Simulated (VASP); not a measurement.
# KMg5S5O2 (an interface model) in VASP: a series of runs, part 2 of 2

VASP 6.6.1.

### 4 Single point, PBE

File INCAR:

```
ALGO     = Normal         # electronic algorithm
EDIFF    = 1E-7           # SCF threshold, eV
ENCUT    = 520            # plane-wave cutoff, eV
GGA      = PE             # functional
ISIF     = 2              # what is computed and relaxed
ISMEAR   = 0              # smearing method
LASPH    = True           # aspherical terms in the spheres
LCHARG   = True           # write CHGCAR
LELF     = True           # ELF
LREAL    = False          # projectors in reciprocal space
LVHAR    = True         
LWAVE    = False          # write WAVECAR
NBANDS   = 42             # bands
NELM     = 100            # most SCF steps
PREC     = Accurate       # precision mode
SIGMA    = 0.1            # smearing width, eV
```

File KPOINTS:

```
k-points
0
Gamma
  4 4 1
```

File POSCAR:

```
KMg5S5O2
1.0
    3.8811560000      0.0100780000      0.0052500000
    0.0100780000      3.8836240000      0.0073200000
    0.0221860000      0.0309330000     16.4257040000
Mg S O K
5 5 2 1
Direct
    0.0311277007      0.8438423633      0.0609976689
    0.5673139508      0.3544329157      0.2125701372
    0.0710361165      0.8583508067      0.3634404913
    0.5977980936      0.3637489495      0.5057459892
    0.0462456910      0.8399266708      0.6586350848
    0.5549792736      0.3600286645      0.0638462710
    0.0741523981      0.8156933372      0.2159658316
    0.5799145791      0.3320058648      0.3599610808
    0.0844037138      0.8204041521      0.5137918912
    0.5903637861      0.3234719421      0.6595194809
    0.1526830923     -0.0247910525      0.9068757043
    0.1150544524     -0.0116635182      0.8255326129
    0.6834810384      0.5095831247      0.8745554879
```

Potentials or basis: VASP PAW PBE potentials, release 64 (Mg, S, O, K_sv).

Run with:

```
$ cat potpaw_PBE.64/Mg/POTCAR potpaw_PBE.64/S/POTCAR potpaw_PBE.64/O/POTCAR potpaw_PBE.64/K_sv/POTCAR > POTCAR
$ mpirun -np 1 vasp_std > vasp.out
```

OUTCAR:

```text
EDIFF = 1E-7
   ENCUT = 520
   GGA = PE
   ISIF = 2
   ISMEAR = 0
   LASPH = True
   LREAL = False
   NELM = 100
   PREC = Accurate

 ion  position               nearest neighbor table
   1  0.031  0.844  0.061-   7 2.55  11 2.62   6 2.64   6 2.72   6 2.76   6 2.86  13 3.60   2 3.61
                             2 3.65
   2  0.567  0.354  0.213-   8 2.42   6 2.44   7 2.62   7 2.67   7 2.84   7 2.86   1 3.61   1 3.65

   3  0.071  0.858  0.363-   7 2.43   9 2.47   8 2.64   8 2.71   8 2.80   8 2.84   4 3.54   4 3.56
                             4 3.64
   4  0.598  0.364  0.506-   8 2.40  10 2.53   9 2.60   9 2.66   9 2.83   9 2.91   3 3.54   3 3.56
                             5 3.58   3 3.64
   5  0.046  0.840  0.659-   9 2.38  10 2.57  10 2.68  10 2.83  10 2.90   4 3.58
   6  0.555  0.360  0.064-   2 2.44   1 2.64   1 2.72   1 2.76   1 2.86  13 3.20
   7  0.074  0.816  0.216-   3 2.43   1 2.55   2 2.62   2 2.67   2 2.84   2 2.86
   8  0.580  0.332  0.360-   4 2.40   2 2.42   3 2.64   3 2.71   3 2.80   3 2.84
[... 659 lines left out ...]

------------------------ aborting loop because EDIFF is reached ----------------------------------------

  FORCE on cell =-STRESS in cart. coord.  units (eV):
  Direction    XX          YY          ZZ          XY          YZ          ZX
  --------------------------------------------------------------------------------------
  -------------------------------------------------------------------------------------
  Total       -5.9435987     -6.2691882      6.4543947      0.0554049      0.6366547     -0.3238103
  in kB      -38.4629905    -40.5699878     41.7685201      0.3585433      4.1200029     -2.0954836
  external PRESSURE =     -12.4214861 kB  Pullay stress =       0.0000000 kB

 VOLUME and BASIS-vectors are now :
 -----------------------------------------------------------------------------
  energy-cutoff  :      520.00
  volume of cell :      247.58
      direct lattice vectors                 reciprocal lattice vectors
     3.881156000  0.010078000  0.005250000     0.257657397 -0.000667967 -0.000346757
     0.010078000  3.883624000  0.007320000    -0.000667967  0.257494102 -0.000484012
     0.022186000  0.030933000 16.425704000    -0.000082055 -0.000114537  0.060880518

 POSITION                                       TOTAL-FORCE (eV/Angst)
 -----------------------------------------------------------------------------------
      0.13067      3.27937      1.00827         0.151583      0.158080      0.249247
      2.21012      1.38878      3.49719         0.021313     -0.058175     -0.133151
      0.29242      3.34547      5.97642         0.037085     -0.011999      0.059431
      2.33503      1.43433      8.31304        -0.075087     -0.105069      0.774707
      0.20256      3.28280     10.82494         0.110943      0.025594      0.438336
      2.15901      1.40578      1.05427         0.136106     -0.096789     -0.636899
      0.30081      3.17527      3.55375        -0.052548      0.290191     -0.568835
      2.26207      1.30636      5.91809        -0.058593     -0.069882      0.196323
      0.34725      3.20288      8.44584         0.093671      0.113570     -0.739764
      2.30919      1.28259     10.83854        -0.081208      0.138951      0.488017
      0.62253      3.81694     14.90401         0.262286      0.008034      1.355805
      0.47482      3.86502     13.56779        -0.036385      0.028400     -1.112078
      2.67723      2.01297     14.37251        -0.509165     -0.420908     -0.371139
 -----------------------------------------------------------------------------------
    total drift:                               -0.000723     -0.000024     -0.000070

  FREE ENERGIE OF THE ION-ELECTRON SYSTEM (eV)
  ---------------------------------------------------
  free  energy   TOTEN  =       -54.2932371563 eV

  energy  without entropy=      -54.2316901604  energy(sigma->0) =      -54.26246366
```

It took 3.3 min on 1 thread of Intel Xeon Platinum 8259CL at 2.50GHz (Skylake/Cascade Lake), shared host; peak memory 0.38 GiB.

What came out:

| Property | Result |
| --- | --- |
| Free energy | -54.2932 eV |
| Pressure | -1.2 GPa |
| Largest force | 1.381 eV/Å |
| Band gap on the k mesh | none (metal or under the smearing width) |

Forces in eV/Å, atoms in the order of the input:
```
Mg   0.152  0.158  0.249
Mg   0.021 -0.058 -0.133
Mg   0.037 -0.012  0.059
Mg  -0.075 -0.105  0.775
Mg   0.111  0.026  0.438
S    0.136 -0.097 -0.637
S   -0.053  0.290 -0.569
S   -0.059 -0.070  0.196
S    0.094  0.114 -0.740
S   -0.081  0.139  0.488
O    0.262  0.008  1.356
O   -0.036  0.028 -1.112
K   -0.509 -0.421 -0.371
```

Caveat: the k mesh is coarse (spacing up to 0.40 Å⁻¹), so the values aren't converged; an odd number of electrons without spin polarisation forces a metal; a magnetic or distorted state may lie lower.

### 5 Molecular dynamics, PBE

File INCAR:

```
SYSTEM = KMg5S5O2
ALGO = Normal
EDIFF = 1E-5
ENCUT = 520
GGA = PE
IBRION = 0
ISIF = 2
ISMEAR = 0
ISYM = 0
LANGEVIN_GAMMA = 10 10 10 10
LASPH = .True.
LCHARG = .False.
LREAL = .False.
LWAVE = .False.
MDALGO = 3
NELM = 100
NELMIN = 4
NSW = 20
POTIM = 1.5
PREC = Accurate
RANDOM_SEED = 119965 0 0
SIGMA = 0.1
TEBEG = 300.0
TEEND = 300.0
```

File KPOINTS:

```
k-points
0
Gamma
  4 4 1
  0 0 0
```

File POSCAR:

```
KMg5S5O2
1.0
    3.8811560000      0.0100780000      0.0052500000
    0.0100780000      3.8836240000      0.0073200000
    0.0221860000      0.0309330000     16.4257040000
Mg S O K
5 5 2 1
Direct
    0.0627450000      0.8175170000      0.0664080000
    0.5637600000      0.3459680000      0.2162240000
    0.0739810000      0.8292650000      0.3622320000
    0.5669860000      0.3357860000      0.5103460000
    0.0676760000      0.8445020000      0.6542420000
    0.5585960000      0.3414870000      0.0755510000
    0.0919450000      0.8286230000      0.2140360000
    0.5622970000      0.3390230000      0.3570190000
    0.0820160000      0.8251780000      0.5093770000
    0.5656060000      0.3134350000      0.6501910000
    0.1566490000      0.0220900000      0.9109600000
    0.1523910000      0.0213300000      0.8298040000
    0.6729920000      0.5224660000      0.8750520000
```

Run with:

```
$ cat potpaw_PBE.64/Mg/POTCAR potpaw_PBE.64/S/POTCAR potpaw_PBE.64/O/POTCAR potpaw_PBE.64/K_sv/POTCAR > POTCAR
$ mpirun -np 1 vasp_std > vasp.out
```

Wall time 19 min (1 thread of Intel Xeon Platinum 8259CL at 2.50GHz (Skylake/Cascade Lake), shared host); peak memory 0.5 GiB.

The path:
| step | potential energy change (eV) | largest force (eV/Å) | pressure (GPa) | volume (Å³) | temperature (K) |
| --- | --- | --- | --- | --- | --- |
| 1 | 0.0000 | 1.9841 | 0.42 | 247.58 | 320 |
| 2 | -0.0233 | 1.9634 | 0.25 | 247.58 | 320 |
| 3 | -0.0541 | 1.9270 | 0.02 | 247.58 | 321 |
| 4 | -0.0818 | 1.8796 | -0.23 | 247.58 | 352 |
| 5 | -0.1066 | 1.7938 | -0.50 | 247.58 | 406 |
| 6 | -0.1252 | 1.6860 | -0.76 | 247.58 | 444 |
| 7 | -0.1331 | 1.6161 | -0.99 | 247.58 | 462 |
| 8 | -0.1378 | 1.9538 | -1.21 | 247.58 | 466 |
| 9 | -0.1503 | 2.1395 | -1.37 | 247.58 | 453 |
| 10 | -0.1700 | 2.2417 | -1.49 | 247.58 | 450 |
| 11 | -0.1926 | 2.3043 | -1.60 | 247.58 | 481 |
| 12 | -0.2257 | 2.3047 | -1.69 | 247.58 | 536 |
| 13 | -0.2649 | 2.2387 | -1.78 | 247.58 | 593 |
| 14 | -0.3154 | 2.0304 | -1.78 | 247.58 | 640 |
| 15 | -0.3662 | 1.7121 | -1.75 | 247.58 | 686 |
| 16 | -0.4146 | 1.2449 | -1.66 | 247.58 | 721 |
| 17 | -0.4480 | 1.0182 | -1.54 | 247.58 | 715 |
| 18 | -0.4575 | 1.0755 | -1.32 | 247.58 | 674 |
| 19 | -0.4408 | 1.2223 | -1.10 | 247.58 | 630 |
| 20 | -0.4028 | 2.1593 | -0.88 | 247.58 | 569 |

Caveat: the k mesh is coarse (spacing up to 0.40 Å⁻¹), so the values aren't converged.
